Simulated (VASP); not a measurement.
Output of a VASP run:

### OSZICAR
```
       N       E                     dE             d eps       ncg     rms          rms(c)
DAV:   1     0.877936425789E+02    0.87794E+02   -0.84037E+03   764   0.145E+03
DAV:   2    -0.158961911189E+01   -0.89383E+02   -0.87164E+02   784   0.321E+02
DAV:   3    -0.838422955487E+01   -0.67946E+01   -0.65661E+01   972   0.827E+01
DAV:   4    -0.855584440950E+01   -0.17161E+00   -0.17156E+00   872   0.145E+01
DAV:   5    -0.856261864698E+01   -0.67742E-02   -0.67741E-02  1064   0.271E+00    0.358E+00
DAV:   6    -0.831044639773E+01    0.25217E+00   -0.23144E-01   894   0.220E+00    0.201E+00
DAV:   7    -0.822786964444E+01    0.82577E-01   -0.22603E-01   884   0.350E+00    0.410E-01
DAV:   8    -0.822771871829E+01    0.15093E-03   -0.12415E-02   894   0.141E+00    0.159E-01
DAV:   9    -0.822769387806E+01    0.24840E-04   -0.76438E-04   944   0.368E-01    0.305E-02
DAV:  10    -0.822767767475E+01    0.16203E-04   -0.11400E-04   867   0.686E-02    0.125E-02
DAV:  11    -0.822767744485E+01    0.22990E-06   -0.84756E-06   912   0.314E-02
   1 F= -.60532083E+01 E0= -.60533001E+01  d E =-.605321E+01
```

### OUTCAR
```
------------------------ aborting loop because EDIFF is reached ----------------------------------------
  FORCE on cell =-STRESS in cart. coord.  units (eV):
  Direction    XX          YY          ZZ          XY          YZ          ZX
  --------------------------------------------------------------------------------------
  Total        2.2220253      2.2220253      2.2220253      0.0000000      0.0000000     -0.0000000
  in kB       51.0935110     51.0935110     51.0935110      0.0000000      0.0000000     -0.0000000
  external PRESSURE =       1.0935110 kB  Pullay stress =      50.0000000 kB
  volume of cell :       69.68
      direct lattice vectors                 reciprocal lattice vectors
     0.000000000  3.266038332  3.266038332    -0.153090671  0.153090671  0.153090671
     3.266038332  0.000000000  3.266038332     0.153090671 -0.153090671  0.153090671
     3.266038332  3.266038332  0.000000000     0.153090671  0.153090671 -0.153090671
  FREE ENERGIE OF THE ION-ELECTRON SYSTEM (eV)
  ---------------------------------------------------
  free  energy   TOTEN  =        -8.2276774449 eV

  energy  without entropy=       -8.2279529813  energy(sigma->0) =       -8.22776929
  enthalpy is  TOTEN    =        -6.0532082958 eV   P V=        2.1744691491

 reached required accuracy - stopping structural energy minimisation
```
(Selected blocks of OUTCAR.)

**POSCAR**
```
Mg2Sn
1
   -0.0000000000     3.2660383323     3.2660383323
    3.2660383323    -0.0000000000     3.2660383323
    3.2660383323     3.2660383323     0.0000000000
Mg Sn
2 1
Direct
  0.2500000000   0.2500000000   0.2500000000
  0.7500000000   0.7500000000   0.7500000000
  0.0000000000   0.0000000000   0.0000000000
```

**Question.** Reconstruct the remaining input files.

**Answer.** One answer among several that fit: the input of the run itself, PBEsol GGA, plane waves, VASP's PBE PAW potentials (set 64).

### KPOINTS
```
Regular mesh
0
Gamma
 8 8 8
0 0 0
```

### INCAR
```
NELM = 100
EDIFFG = -0.02   ! ionic stop
SYSTEM = Mg2Sn
IBRION = 2
LREAL = F
LCHARG = F
PSTRESS = 50
GGA = PS   ! PBEsol
ISIF = 3   ! ions, shape and volume
SIGMA = 0.1
PREC = Accurate
LWAVE = F
LASPH = T   ! aspherical one-centre terms
NSW = 40
ENCUT = 500   ! plane-wave cut-off (eV)
ISMEAR = 1   ! Methfessel-Paxton
EDIFF = 1E-6   ! SCF stop (eV)
LMAXMIX = 4   ! l cut-off of mixed one-centre charges
ALGO = Normal   ! blocked Davidson
```

POTCAR, in this order: Mg Sn_d (PBE.64 set). Program: vasp_std.

The compound is Mg2Sn in the antifluorite structure. It was relaxed first under an external pressure of 5 GPa.
